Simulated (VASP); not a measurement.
Method: PBE GGA, VASP's PBE PAW potentials (set 64) (plane waves; VASP).

A VASP calculation is set up with these files.

KPOINTS:
```
Automatic mesh
0
Gamma
3 3 4
0 0 0
```

File POSCAR:
```
Ba
6.9498550
  1.0000000000   0.0000000000   0.0000000000
 -0.4999999281   0.8660254063   0.0000000000
  0.0000000000   0.0000000000   0.6082161426
Ba
3
Cart
  0.0050249999  -0.0017753521  -0.0012054844
 -0.0013499521   0.5770448526   0.3047983966
  0.4963245242   0.2907567718   0.3046232304
```

### INCAR
```
SYSTEM = Ba
PREC = Accurate
ENCUT = 300
EDIFF = 1E-6
NELM = 100
ALGO = Normal
LREAL = .FALSE.
LASPH = .TRUE.
ISMEAR = -1
SIGMA = 0.1
GGA = PE
LMAXMIX = 4
LWAVE = .FALSE.
LCHARG = .FALSE.
ISIF = 2
```

POTCAR, in this order: Ba_sv (PBE.64 set). Program: vasp_std.

The resulting files:

**OSZICAR**
```
       N       E                     dE             d eps       ncg     rms          rms(c)
DAV:   1     0.185328911807E+03    0.18533E+03   -0.94053E+03   730   0.851E+02
DAV:   2     0.580121331970E+01   -0.17953E+03   -0.17727E+03  1010   0.211E+02
DAV:   3    -0.504109397159E+01   -0.10842E+02   -0.10568E+02   990   0.539E+01
DAV:   4    -0.560627590272E+01   -0.56518E+00   -0.55896E+00  1118   0.100E+01
DAV:   5    -0.561635041253E+01   -0.10075E-01   -0.10051E-01  1012   0.119E+00    0.311E+00
DAV:   6    -0.560701934168E+01    0.93311E-02   -0.16846E-02  1070   0.957E-01    0.183E+00
DAV:   7    -0.560372746568E+01    0.32919E-02   -0.18105E-02   964   0.118E+00    0.876E-02
DAV:   8    -0.560397785101E+01   -0.25039E-03   -0.10994E-03  1129   0.156E-01    0.408E-02
DAV:   9    -0.560406599477E+01   -0.88144E-04   -0.53509E-05  1004   0.382E-02    0.189E-02
DAV:  10    -0.560409448720E+01   -0.28492E-04   -0.25970E-05   878   0.318E-02    0.265E-03
DAV:  11    -0.560409433626E+01    0.15094E-06   -0.21711E-06   777   0.497E-03
   1 F= -.56040943E+01 E0= -.55227810E+01  d E =-.162627E+00
```

### OUTCAR
```
------------------------ aborting loop because EDIFF is reached ----------------------------------------
  FORCE on cell =-STRESS in cart. coord.  units (eV):
  Direction    XX          YY          ZZ          XY          YZ          ZX
  --------------------------------------------------------------------------------------
  Total        1.3771563      1.3387447      0.6245684     -0.0186603      0.0003462     -0.0009914
  in kB       12.4789490     12.1308867      5.6594571     -0.1690880      0.0031373     -0.0089833
  external PRESSURE =      10.0897642 kB  Pullay stress =       0.0000000 kB
  volume of cell :      176.81
      direct lattice vectors                 reciprocal lattice vectors
     6.949855000  0.000000000  0.000000000     0.143887894  0.083073702  0.000000000
    -3.474927000  6.018751000  0.000000000     0.000000000  0.166147428  0.000000000
     0.000000000  0.000000000  4.227014000     0.000000000  0.000000000  0.236573619
 POSITION                                       TOTAL-FORCE (eV/Angst)
 -----------------------------------------------------------------------------------
     -3.44000      6.00641      4.21864        -0.072835      0.025578      0.008737
     -0.00938      4.01038      2.11830         0.013476      0.010285     -0.004021
      3.44938      2.02072      2.11709         0.059359     -0.035863     -0.004716
 -----------------------------------------------------------------------------------
    total drift:                                0.000677     -0.000263     -0.000017
  FREE ENERGIE OF THE ION-ELECTRON SYSTEM (eV)
  ---------------------------------------------------
  free  energy   TOTEN  =        -5.6040943363 eV

  energy  without entropy=       -5.4414677141  energy(sigma->0) =       -5.52278103
```
(Selected blocks of OUTCAR.)

At this cut-off the stress carries a Pulay error, which pulls relaxed volumes low.

The structure was generated: Ba was put into an ordered model structure, which need not be its known phase. The cell was not relaxed at this level, atoms are displaced from their ideal sites. The k-mesh is coarse (spacing up to 0.37 per Å, 2π included), so the numbers may not be converged in it.
